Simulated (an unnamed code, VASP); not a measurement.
## Ti3C2O2: VASP beside the unnamed code

One calculation is typed for both programs; each brings its own data sets. How far apart do they land? The cell is taken from a series of runs on this material, whose earlier steps may have relaxed, scaled, displaced or heated it; both programs get it as it stands.

Program: the unnamed code. Level of theory: plane waves, with VASP 6.6.1 beside it; revPBE with D3(BJ). Results are calculated unless marked as measured.

**1. Starting point**

The cell holds 133 atoms: 57 Ti, 38 C and 38 O. Its edges and angles: a = 13.251 Å, b = 13.251 Å, c = 28.520 Å, α = 90.0°, β = 90.0°, γ = 120.0°. It derives from Ti3C2O2 (Ti3C2O2 MXene). Vacuum lies along c.

**2. VASP: single point, revPBE with D3(BJ)**

With cell and atoms fixed, the geometry can't cause a difference; cores, projectors, grids and the points listed under the comparison can.

Lines of VASP's logs that name or quote its potential files are left out.

INCAR

```
SYSTEM = Ti3C2O2
PREC = Accurate
ENCUT = 520
EDIFF = 1E-06
NELM = 120
ISMEAR = 0
SIGMA = 0.05
LREAL = Auto
ALGO = Normal
GGA = RE
IVDW = 12
NBANDS = 625
LASPH = .TRUE.
LORBIT = 11
LWAVE = .FALSE.
LCHARG = .FALSE.
ISIF = 2
GGA_COMPAT = .FALSE.
```

POSCAR

```
Ti3C2O2
1.0
   13.2511000000      0.0000000000      0.0000000000
   -6.6255500000     11.4757900000      0.0000000000
    0.0000000000      0.0000000000     28.5200000000
Ti C O
57 38 38
Direct
    0.0527500000      0.6316200000      0.3329900000
    0.1930300000      0.6492100000      0.4222000000
    0.1755500000      0.7718800000      0.2436600000
    0.1581200000      0.8947800000      0.3327400000
    0.2989400000      0.9127700000      0.4219300000
    0.2809000000      0.0352000000      0.2435200000
    0.0000000000      0.9999200000      0.3327200000
    0.1407800000      0.0176100000      0.4214900000
    0.1228200000      0.1404300000      0.2435300000
    0.1051700000      0.2632100000      0.3327900000
    0.2452600000      0.2806700000      0.4215500000
    0.2280100000      0.4035800000      0.2436300000
    0.2105700000      0.5265000000      0.3329100000
    0.3504200000      0.5439500000      0.4221400000
    0.3334300000      0.6667900000      0.2437100000
    0.3160300000      0.7896300000      0.3329600000
    0.4563300000      0.8072500000      0.4224600000
    0.4388400000      0.9299200000      0.2437400000
    0.2632600000      0.1580200000      0.3326400000
    0.4038600000      0.1761200000      0.4216600000
    0.3861000000      0.2984900000      0.2435600000
    0.3684200000      0.4213000000      0.3327900000
    0.5084300000      0.4389400000      0.4219400000
    0.4913500000      0.5616400000      0.2436400000
    0.4738000000      0.6843800000      0.3330500000
    0.6140000000      0.7017300000      0.4224300000
    0.5966600000      0.8247900000      0.2437700000
    0.5791000000      0.9474500000      0.3331200000
    0.7194000000      0.9647700000      0.4223900000
    0.7018200000      0.0878300000      0.2438200000
[... 97 atom lines left out ...]
    0.8956100000      0.7365800000      0.4536000000
    0.8948100000      0.7368500000      0.2121200000
    0.8420700000      0.1048300000      0.4535000000
    0.8421500000      0.1054400000      0.2121200000
    0.9468700000      0.3679600000      0.4536900000
    0.9472700000      0.3684600000      0.2121200000
```

KPOINTS

```
Automatic mesh
0
Gamma
3 3 1
0 0 0
```

The projector-augmented-wave data sets are Ti_sv, C and O (PBE family, release 64).

The run is started by

```console
$ export OMP_NUM_THREADS=3
$ mpirun -np 1 vasp_std
```

Numbers of over 12 decimals in the logs are rounded to 6 here.

What it wrote:

```text
[banner, memory and clock lines left out]
running    1 mpi-ranks, on    1 nodes
[...]
Offloading initialized ...    1 GPUs detected
[...]
|                                                                             |
|               ----> ADVICE to this user running VASP <----                  |
|                                                                             |
|     You enforced a specific xc type in the INCAR file but a different       |
|     [... a line on the potential file left out ...]
|     I HOPE YOU KNOW WHAT YOU ARE DOING!                                     |
|                                                                             |

 LDA part: xc-table for (Slater+PW92), standard interpolation
 POSCAR, INCAR and KPOINTS ok, starting setup
[...]
entering main loop
       N       E                     dE             d eps       ncg     rms          rms(c)
DAV:   1     0.153130423079E+05    0.15313E+05   -0.53728E+05  7170   0.165E+03
DAV:   2     0.129245672818E+04   -0.14021E+05   -0.13632E+05  7323   0.520E+02
DAV:   3    -0.124112461514E+04   -0.25336E+04   -0.24904E+04  8775   0.213E+02
DAV:   4    -0.151030770928E+04   -0.26918E+03   -0.26870E+03  9108   0.642E+01
[...]
DAV:  35    -0.116325468962E+04   -0.11533E-05   -0.35949E-08  3740   0.289E-04    0.144E-04
DAV:  36    -0.116325469105E+04   -0.14257E-05   -0.38479E-08  3812   0.250E-04    0.234E-04
DAV:  37    -0.116325469189E+04   -0.84122E-06   -0.15151E-08  3740   0.212E-04
   1 F= -.12387920E+04 E0= -.12387781E+04  d E =-.277021E-01
```

From OUTCAR (step 2):

```text
  FREE ENERGIE OF THE ION-ELECTRON SYSTEM (eV)
  ---------------------------------------------------
  free  energy   TOTEN  =     -1238.7919505965 eV

  energy  without entropy=    -1238.7642485414  energy(sigma->0) =    -1238.77809957
```

**3. The unnamed code: single point, revPBE with D3(BJ)**

The unnamed code runs on its default PAW (the set named soft_2) files.

The same cell, functional, mesh and smearing now go to the unnamed code, which takes its cutoff from its data sets.

input.yaml

```yaml
crystal:
  lattice:
    - [13.2511, 0.0, 0.0]
    - [-6.62555, 11.47579, 0.0]
    - [0.0, 0.0, 28.52]
  atoms:
    - { symbol: Ti, position: [0.05275, 0.63162, 0.33299] }
    - { symbol: C, position: [0.17573, 0.77198, 0.3764] }
    - { symbol: C, position: [0.19303, 0.6492, 0.28943] }
    - { symbol: Ti, position: [0.19303, 0.64921, 0.4222] }
    - { symbol: Ti, position: [0.17555, 0.77188, 0.24366] }
    - { symbol: O, position: [0.05298, 0.63152, 0.45375] }
    - { symbol: O, position: [0.05259, 0.63147, 0.21211] }
    - { symbol: Ti, position: [0.15812, 0.89478, 0.33274] }
    - { symbol: C, position: [0.28111, 0.03536, 0.37608] }
    - { symbol: C, position: [0.29844, 0.91236, 0.28937] }
    - { symbol: Ti, position: [0.29894, 0.91277, 0.42193] }
    - { symbol: Ti, position: [0.2809, 0.0352, 0.24352] }
    - { symbol: O, position: [0.15904, 0.89535, 0.45313] }
    - { symbol: O, position: [0.15798, 0.89482, 0.21207] }
    - { symbol: Ti, position: [0.0, 0.99992, 0.33272] }
    - { symbol: C, position: [0.12269, 0.14028, 0.37605] }
    - { symbol: C, position: [0.14048, 0.01765, 0.2893] }
    - { symbol: Ti, position: [0.14078, 0.01761, 0.42149] }
    - { symbol: Ti, position: [0.12282, 0.14043, 0.24353] }
    - { symbol: O, position: [0.0005, 0.99949, 0.45305] }
    - { symbol: O, position: [0.00012, 0.00011, 0.21202] }
    - { symbol: Ti, position: [0.10517, 0.26321, 0.33279] }
    - { symbol: C, position: [0.22776, 0.40357, 0.37626] }
    - { symbol: C, position: [0.24568, 0.28091, 0.28927] }
    - { symbol: Ti, position: [0.24526, 0.28067, 0.42155] }
    - { symbol: Ti, position: [0.22801, 0.40358, 0.24363] }
    - { symbol: O, position: [0.10442, 0.26245, 0.45304] }
    - { symbol: O, position: [0.10526, 0.26333, 0.21204] }
    - { symbol: Ti, position: [0.21057, 0.5265, 0.33291] }
    - { symbol: C, position: [0.33333, 0.66685, 0.37653] }
[... 97 atom lines left out ...]
    - { symbol: C, position: [0.0701, 0.50881, 0.37645] }
    - { symbol: C, position: [0.08768, 0.38603, 0.2894] }
    - { symbol: Ti, position: [0.08727, 0.38567, 0.422] }
    - { symbol: Ti, position: [0.07021, 0.50883, 0.24373] }
    - { symbol: O, position: [0.94687, 0.36796, 0.45369] }
    - { symbol: O, position: [0.94727, 0.36846, 0.21212] }
kpoints:
  mp_grid: { grid: [3, 3, 1] }
hamiltonian:
  xc: revpbe
  dispersion: d3bj
scf:
  occupations: { method: gaussian, width: 0.05 }
output:
  forces: true
```

The run is started by

```console
$ dft run input.yaml --threads 5 --pin off --max-ram 81920MiB --backend cuda --events-out ev --progress --plain --runs-dir out
```

What it wrote:

```text
Engine: dft, x86_64-unknown-linux-gnu
Pseudopotentials: kind: paw
Pseudopotential: Ti, paw, valence charge 12, recommended cutoff 420 eV (normal), Ti.paw
Pseudopotential: C, paw, valence charge 4, recommended cutoff 420 eV (normal), C.paw
Pseudopotential: O, paw, valence charge 6, recommended cutoff 420 eV (normal), O.paw
Functional definition: revPBE
  parameter kappa = 1.245
  parameter beta = 0.066725
  exchange = pbe_x(kappa = kappa, mu = beta*pi^2/3)
  correlation = pbe_c(beta = beta)
GPU FFT provider: cuFFT
GPU libraries: cuBLAS 13.8.2, cuFFT 12.4.0, cuSOLVER 12.3.4
Crystal: 133 atoms, lattice volume = 4336.946 Å³
Basis set: ecut = 420 eV, 84779 PW (Γ), exchange–correlation on 180×180×384 points (8 copies of the dense FFT grid, shifted against one another)
Bands: 665, of which v1, the nominal top of the filled ones, is band 532 counted from 1 (531 counted from 0)
Symmetry: 1 space group operations
Space group: P1 (ITA 1), of the structure as read, at distance tolerance 1.6e-4 Å
k-points: 5 of 9 (time reversal used)
Non-local potential: Ti, projectors of the file, l = 0: 3, l = 1: 2, l = 2: 3, l = 3: 1
Non-local potential: C, projectors of the file, l = 0: 2, l = 1: 2, l = 2: 1
Non-local potential: O, projectors of the file, l = 0: 2, l = 1: 2, l = 2: 1
PAW form: soft (Blöchl's): semilocal exchange-correlation on the pseudo side does not see the compensation charge
PAW frozen core: Ti, regenerated for the run's functional, and the local potential with it (the file was generated under x = pbe(κ = 0.804, μ = 0.219515), c = pbe(β = 0.066725))
PAW frozen core: C, regenerated for the run's functional, and the local potential with it (the file was generated under x = pbe(κ = 0.804, μ = 0.219515), c = pbe(β = 0.066725))
PAW frozen core: O, regenerated for the run's functional, and the local potential with it (the file was generated under x = pbe(κ = 0.804, μ = 0.219515), c = pbe(β = 0.066725))
PAW one-centre angular grid: Ti, 590 points (default); XC on 64 Gauss nodes
PAW one-centre angular grid: C, 110 points (default); XC on 64 Gauss nodes
PAW one-centre angular grid: O, 110 points (default); XC on 64 Gauss nodes
Initial density: superposition of atomic densities (neutral atoms: chi_scale 0, normalization atom), corrected by the library's trained network
Initial wavefunctions: pseudopotential atomic-orbital guess
GPU buffer pool allocated for 1555200 grid points (all kernels)
GPU transforms: local potential and band sums: pruned to the plane-wave sphere, on 90×90×192
Functional: x = revpbe(κ = 1.245, μ = 0.219515), c = pbe(β = 0.066725)
SCF iter   1: F=—  HF=-174045.425835 eV  |F-HF|=—  |Δ(HF+E_count)|=         —  Δρ=5.23e-3  dr2=4.26e0  ethr=1.77e-3  ⟨swp⟩=6.0  Hψ=14139  notcnv=0  defer=173
preconditioner: auto → LDOS  [metal: Δε(μ)=0.047 eV  Ē_g=8.223 eV  σ=0.050 eV  W_gap=0.43  n_scr=732 (ndim 8)  ℏωp=13.9 eV  f_vac=0.667  D(μ)=22.30/eV (n_scr^D=56)  β→1.0]
SCF iter   2: F=—  HF=-174045.289611 eV  |F-HF|=—  |Δ(HF+E_count)|=   1.36e-1  Δρ=4.28e-3  dr2=2.64e0  ethr=4.00e-4  ⟨swp⟩=2.0  Hψ=4658  notcnv=0  defer=600
SCF iter   3: F=—  HF=-174045.052751 eV  |F-HF|=—  |Δ(HF+E_count)|=   2.37e-1  Δρ=1.41e-3  dr2=1.70e-1  ethr=2.48e-4  ⟨swp⟩=2.0  Hψ=3915  notcnv=0  defer=600
SCF iter   4: F=—  HF=-174045.045572 eV  |F-HF|=—  |Δ(HF+E_count)|=   7.18e-3  Δρ=3.93e-4  dr2=8.09e-3  ethr=1.60e-5  ⟨swp⟩=3.0  Hψ=4660  notcnv=0  defer=600
SCF iter   5: F=—  HF=-174045.032945 eV  |F-HF|=—  |Δ(HF+E_count)|=   1.26e-2  Δρ=9.02e-5  dr2=3.08e-4  ethr=7.60e-7  ⟨swp⟩=3.0  Hψ=4904  notcnv=0  defer=600
SCF iter   6: F=—  HF=-174045.033075 eV  |F-HF|=—  |Δ(HF+E_count)|=   1.30e-4  Δρ=3.35e-5  dr2=6.81e-5  ethr=2.89e-8  ⟨swp⟩=2.6  Hψ=5782  notcnv=0  defer=600
SCF iter   7: F=—  HF=-174045.042076 eV  |F-HF|=—  |Δ(HF+E_count)|=   9.00e-3  Δρ=8.38e-6  dr2=2.70e-6  ethr=6.40e-9  ⟨swp⟩=2.0  Hψ=4625  notcnv=0  defer=600
SCF iter   8: F=—  HF=-174045.042085 eV  |F-HF|=—  |Δ(HF+E_count)|=   8.74e-6  Δρ=2.47e-6  dr2=1.97e-7  ethr=2.54e-10  ⟨swp⟩=2.4  Hψ=5206  notcnv=0  defer=600
SCF iter   9: F=-174045.042087 eV  HF=-174045.042086 eV  |F-HF|=8.04e-7  |Δ(HF+E_count)|=   1.59e-6  Δρ=9.51e-7  dr2=3.55e-8  ethr=9.40e-12  ⟨swp⟩=4.8  Hψ=10103  notcnv=0
SCF 1 converged in 9 iterations: F = -174045.042087 eV  dr2 = 3.55e-8
  greatest PAW one-centre occupation: 0.999 electrons in one spin orbital (limit 2), on the Ti atom at site 59 (counted from 0), in its partial waves of l = 0
SCF converged after 9 iterations
Free energy (F): -174045.042087 eV
Harris-Foulkes:  -174045.042086 eV  (|F-HF|=8.04e-7)
Internal energy: -174045.014768 eV  (E = F + TS)
E sigma→0 (E₀):  -174045.028428 eV
Entropy (-TS):   -0.027319 eV (-0.205 meV/atom)
Fermi energy:    0.191619 eV
--- Per-component energies (eV) ---
  E_band       = -21600.524621
  E_kinetic    = 25625.793989
  E_local      = -1671854.396708  (includes V_loc(G=0)·N_el)
  E_nonlocal   = 3004.299117
  E_hartree    = 822841.771687
  E_xc         = -10305.838325
  E_vxc        = -12931.653458  (∫ρ·V_xc dr)
  E_paw        = -69615.365217  (= ΣΔE_a)
  E_vpaw       = -11128.176355  (= ΣTr[D̂ρ^β])
  E_aug_tail   = 0.102120  (compensation charges beyond the density's cutoff)
  E_ewald      = 726337.344537
  E_disp       = -75.540304  (pairwise vdW)
  E_core_change = -3.185664  (= ΣΔE_core)
  E_smearing   = -0.027319  (= −TS)
  E_closure    = 0.000000  (closes the sum)
  Σ components = -174045.042087   (vs F -174045.042087, Δ=0.00e0)
--- Forces (eV/Å), atoms counted from 1 ---
  atom   1  Ti    -0.00362793    -0.00459298    -0.01989134
  atom   2  C      0.00112603     0.00834734    -0.04869820
  atom   3  C      0.00692641     0.01161681     0.02357264
  atom   4  Ti     0.00050846    -0.00506106    -0.23512613
  atom   5  Ti    -0.00948072    -0.00650899     0.18156613
  atom   6  O     -0.03449402     0.02214859     0.16476014
  atom   7  O      0.00348668     0.02173710    -0.13468400
  atom   8  Ti     0.00241804     0.00023266    -0.01064028
  atom   9  C     -0.00380466    -0.00095677    -0.04279755
  atom  10  C      0.00091322     0.00253135     0.02667283
  atom  11  Ti    -0.00947510     0.00230022    -0.21957693
  atom  12  Ti     0.00211722     0.00018862     0.19035167
  atom  13  O     -0.07222951    -0.01839617     0.26242950
  atom  14  O      0.00638433    -0.00212752    -0.14859251
  atom  15  Ti     0.00417127     0.00132358    -0.01061491
  atom  16  C      0.00529624    -0.00034121    -0.04744120
  atom  17  C     -0.00673886    -0.01006999     0.01452795
  atom  18  Ti    -0.00167507     0.00258472    -0.16359292
  atom  19  Ti     0.00299958     0.00559104     0.18695882
  atom  20  O     -0.04024492     0.04949018     0.27530339
  atom  21  O     -0.01214774    -0.00958992    -0.13573799
  atom  22  Ti    -0.00261470     0.00107844    -0.02299514
  atom  23  C      0.00496044     0.00918715    -0.05446350
  atom  24  C     -0.00179272    -0.00497592     0.02011855
[...]
atom 126  O      0.00263824    -0.01717652    -0.13604834
  atom 127  Ti    -0.00424530     0.00063076    -0.02585108
  atom 128  C     -0.00004706     0.00293340    -0.04321057
  atom 129  C      0.00321351     0.00724612     0.02241956
  atom 130  Ti    -0.00694696    -0.00910668    -0.20672501
  atom 131  Ti    -0.01451544    -0.00631439     0.17244602
  atom 132  O      0.03005444     0.03868467     0.17296320
  atom 133  O      0.01456031     0.00197302    -0.12897809
  max |Σ_I F_I| component: 2.39e-5 eV/Å
```

The job ended after 12 s (1 × NVIDIA H100 80GB HBM3 with 5 threads of AMD EPYC 7R13 (Zen 3), shared host; peak memory 2 GiB).

In the SCF lines HF is the Harris–Foulkes energy and dr2 the Hartree energy of the density residual, in eV; the loop may stop once dr2 is under the threshold and the program's other checks hold. Hψ counts applications of the Hamiltonian.

**4. Comparison**

Known differences besides the potentials themselves: the cutoff is 420 eV in the unnamed code and 520 eV in VASP (PREC = Accurate, projectors in real space); the unnamed code makes its cores anew for this functional, VASP keeps those of its PBE data sets. Total energies have different zeros and are not compared.

Forces on 10 of the 133 atoms, those with the largest forces and the largest differences (eV/Å; atoms numbered as in POSCAR):

| atom | unnamed code x, y, z | VASP x, y, z |
| --- | --- | --- |
| Ti17 | -0.010, -0.001, -0.294 | -0.012, -0.004, -0.336 |
| Ti18 | -0.014, 0.003, 0.180 | -0.029, 0.005, 0.234 |
| Ti26 | 0.001, -0.007, -0.292 | 0.002, -0.009, -0.335 |
| Ti57 | -0.015, -0.006, 0.172 | -0.013, -0.017, 0.226 |
| O100 | -0.040, 0.049, 0.275 | -0.041, 0.051, 0.325 |
| O102 | 0.056, 0.043, 0.277 | 0.056, 0.043, 0.325 |
| O108 | 0.005, -0.031, 0.319 | 0.004, -0.028, 0.368 |
| O109 | 0.000, 0.007, -0.142 | 0.000, 0.008, -0.194 |
| O110 | 0.071, -0.008, 0.263 | 0.074, -0.012, 0.313 |
| O116 | -0.011, -0.078, 0.257 | -0.014, -0.082, 0.308 |

The forces differ by 19 meV/Å r.m.s., which is 18.2 % of the r.m.s. force of 0.107 eV/Å (both taken over all components). Where the cell holds vacuum, a pressure given here is an average over it and none of the material.

**5. Outcome**

- r.m.s. force difference (single point, revPBE with D3(BJ)): 19 meV/Å

**Reading.** The r.m.s. force difference is 19 meV/Å (single point, revPBE with D3(BJ)), beyond the 12 meV/Å picked in this series as the mark of a large difference. What causes the difference of the single point, revPBE with D3(BJ) pair stays open here. How closely two codes agree says nothing of how well the functional describes the real material.

[Lines on the potential files, build, host, timing and source positions are cut from VASP's logs without a mark.]

[Logs are printed without paths, hosts, clocks, repeated set-up lines and the standing remarks that a program may print on its own settings, such as how far it seeks lower states.]

[Hosts, paths, dates, database ids (printed as entryN), source tags and the programs' standing remarks are cut or masked in the printed files.]

[VASP runs that did not converge can be left out without a line of their own.]
